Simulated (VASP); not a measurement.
A convergence study with VASP on InP (space group no. 216 when undisturbed): a few settings are varied, all else stays as given below, so the limit is that of these other settings. One atom is moved off its site, so that forces are finite.

```
CELL_PARAMETERS angstrom
      0.00000     2.92619     2.92619
      2.92619     0.00000     2.92619
      2.92619     2.92619     0.00000
ATOMIC_POSITIONS crystal
  In 0.00493 0.00493 0.00493
  P  0.25000 0.25000 0.25000
```

Calculation: LDA (Ceperley-Alder, Perdew-Zunger), VASP's LDA PAW potentials (set 64) (plane waves; VASP). The last row used: 300 eV cut-off, 7×7×7 Γ-centred mesh, Fermi-Dirac smearing of 0.020 eV, potentials In_d P.

Unless said otherwise, spin-orbit coupling is left out, though it shifts the bands of the heavy elements here. Gaps are read on the run's mesh, which can miss a band edge.

| setting | E (eV/atom) | pressure (GPa) | gap on the mesh (eV) | irreducible k-points |
|---|---|---|---|---|
| EDIFF = 1E-01 | -4.8291 | 6.94 | 0.482 | 44 |
| EDIFF = 1E-02 | -4.8270 | -1.58 | 0.486 | 44 |
| EDIFF = 1E-03 | -4.8270 | -1.22 | 0.475 | 44 |
| EDIFF = 1E-04 | -4.8270 | -0.84 | 0.476 | 44 |
| EDIFF = 1E-05 | -4.8270 | -0.97 | 0.477 | 44 |
| EDIFF = 1E-06 | -4.8270 | -1.16 | 0.477 | 44 |
| EDIFF = 1E-07 | -4.8270 | -1.16 | 0.477 | 44 |
| EDIFF = 1E-08 | -4.8270 | -1.15 | 0.477 | 44 |
| EDIFF = 1E-10 | -4.8270 | -1.15 | 0.477 | 44 |
| EDIFF = 1E-12 | -4.8270 | -1.15 | 0.477 | 44 |

Left out are rungs that failed or repeat a setting and relaxations that didn't move; long series are thinned to 24 rows.

The structure is a typed InP crystal (space group no. 216). The cell was not relaxed at this level, it is distorted from the ideal structure.
